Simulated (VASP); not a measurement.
OSZICAR of a VASP run on GeS$_{2}$ (space group I-42d):

**OSZICAR**
```
       N       E                     dE             d eps       ncg     rms          rms(c)
DAV:   1     0.440016828736E+03    0.44002E+03   -0.21941E+04  2264   0.269E+03
DAV:   2     0.699200217509E+01   -0.43302E+03   -0.42144E+03  2031   0.737E+02
DAV:   3    -0.668700152802E+02   -0.73862E+02   -0.73410E+02  2238   0.179E+02
DAV:   4    -0.707218243840E+02   -0.38518E+01   -0.38372E+01  2203   0.515E+01
DAV:   5    -0.708505791926E+02   -0.12875E+00   -0.12871E+00  2490   0.878E+00    0.150E+01
DAV:   6    -0.638548227562E+02    0.69958E+01   -0.26719E+00  2655   0.200E+01    0.122E+01
DAV:   7    -0.600542377080E+02    0.38006E+01   -0.14024E+00  2000   0.825E+00    0.209E+00
DAV:   8    -0.622652265348E+02   -0.22110E+01   -0.16369E+00  1951   0.753E+00    0.133E+00
DAV:   9    -0.615893067387E+02    0.67592E+00   -0.24351E-01  2042   0.360E+00    0.101E+00
DAV:  10    -0.621286266831E+02   -0.53932E+00   -0.16714E-01  1930   0.250E+00    0.347E-01
DAV:  11    -0.621739731847E+02   -0.45347E-01   -0.36957E-02  2182   0.127E+00    0.924E-02
DAV:  12    -0.621746240985E+02   -0.65091E-03   -0.74913E-03  2105   0.779E-01    0.141E-01
DAV:  13    -0.621772263564E+02   -0.26023E-02   -0.23264E-03  2147   0.379E-01    0.354E-02
DAV:  14    -0.621773293006E+02   -0.10294E-03   -0.13873E-03  2021   0.272E-01    0.121E-02
DAV:  15    -0.621780771511E+02   -0.74785E-03   -0.36943E-04  2147   0.157E-01    0.193E-02
DAV:  16    -0.621780423289E+02    0.34822E-04   -0.36410E-05  2161   0.474E-02    0.453E-03
DAV:  17    -0.621781041216E+02   -0.61793E-04   -0.25660E-05  2154   0.377E-02    0.288E-03
DAV:  18    -0.621781044258E+02   -0.30418E-06   -0.11229E-06  2022   0.788E-03    0.415E-03
DAV:  19    -0.621781041884E+02    0.23745E-06   -0.48121E-07  1893   0.564E-03    0.136E-03
DAV:  20    -0.621781046063E+02   -0.41794E-06   -0.50444E-07  1816   0.557E-03    0.193E-04
DAV:  21    -0.621781046098E+02   -0.35325E-08   -0.50682E-08  1413   0.159E-03
   1 F= -.62178105E+02 E0= -.62178105E+02  d E =0.000000E+00
       N       E                     dE             ncg
       N       E                     dE             ncg
```

Q: Which electronic solver shows in the log?

A: It is blocked Davidson (ALGO = Normal, or the opening steps of other solvers). The INCAR had ALGO = Normal.

Q: Can the final energy be trusted as converged?

A: The run converged. It stopped with EDIFF = 1E-7, NELM = 100 (r2SCAN meta-GGA, plane waves, VASP's PBE PAW potentials (set 64)).

The structure comes from a computed database's GeS2 entry (I-42d); how it stands against other phases isn't given here. It was relaxed first.
